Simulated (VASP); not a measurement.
Level of theory: PBE GGA, VASP's PBE PAW potentials (set 64) (plane waves; VASP).

Input for VASP

### KPOINTS
```
Regular mesh
0
Gamma
9 9 9
0 0 0
```

POSCAR:
```
ZnSe
1
    0.0000000000     2.6704770111     2.6704770111
    2.6704770111     0.0000000000     2.6704770111
    2.6704770111     2.6704770111     0.0000000000
Zn Se
1 1
Direct
  0.0000000000   0.0000000000   0.0000000000
  0.2500000000   0.2500000000   0.2500000000
```

**INCAR**
```
# general
SYSTEM   =  ZnSe
PREC     =  Accurate
ENCUT    =  500
LREAL    =  .FALSE.
LASPH    =  .TRUE.

# electronic loop
EDIFF    =  1E-6
NELM     =  100
ALGO     =  Normal   # blocked Davidson
LMAXMIX  =  4   # l cut-off of mixed one-centre charges

# smearing
ISMEAR   =  0
SIGMA    =  0.05   # width (eV)

# functional
GGA      =  PE   # PBE

# ions
IBRION   =  2
NSW      =  40
ISIF     =  3
EDIFFG   =  -0.02   # ionic stop
PSTRESS  =  300   # kbar

# output
LWAVE    =  .FALSE.
LCHARG   =  .FALSE.
```

POTCAR, in this order: Zn Se (PBE.64 set). Program: vasp_std.

Energy and stress use the plane-wave basis of the starting cell.

Problem. Predict the energy per atom (σ→0), volume per atom, band gap (on the k-mesh).

Solution. 
```yaml
energy per atom (σ→0): -2600 meV/atom
band gap (on the k-mesh): 2.36 eV
volume_per_atom: 17.86 Å³/atom
```

OSZICAR:
```
...
       N       E                     dE             d eps       ncg     rms          rms(c)
DAV:   1    -0.519981961202E+01    0.12261E-01   -0.88584E-03  1110   0.243E+00    0.193E-01
DAV:   2    -0.519918691728E+01    0.63269E-03   -0.22814E-03  1075   0.171E+00    0.756E-02
DAV:   3    -0.519911251348E+01    0.74404E-04   -0.75363E-05  1073   0.141E-01    0.370E-02
DAV:   4    -0.519909185573E+01    0.20658E-04   -0.23107E-05  1080   0.629E-02    0.129E-02
DAV:   5    -0.519909046678E+01    0.13890E-05   -0.25574E-06   829   0.382E-02    0.276E-03
DAV:   6    -0.519909056597E+01   -0.99185E-07   -0.18021E-06   646   0.198E-02
   4 F= 0.14892907E+01 E0= 0.14892907E+01  d E =-.784836E-01
```

The compound is ZnSe in the zinc blende structure. This run relaxes it under an external pressure of 30 GPa, where zinc blende is no longer the stable phase: real ZnSe has by then turned into a metallic rocksalt form. F and E0 in the last line of OSZICAR include the pressure–volume term, which the energy per atom leaves out. Symmetry was kept, so distortions that lower it aren't found.
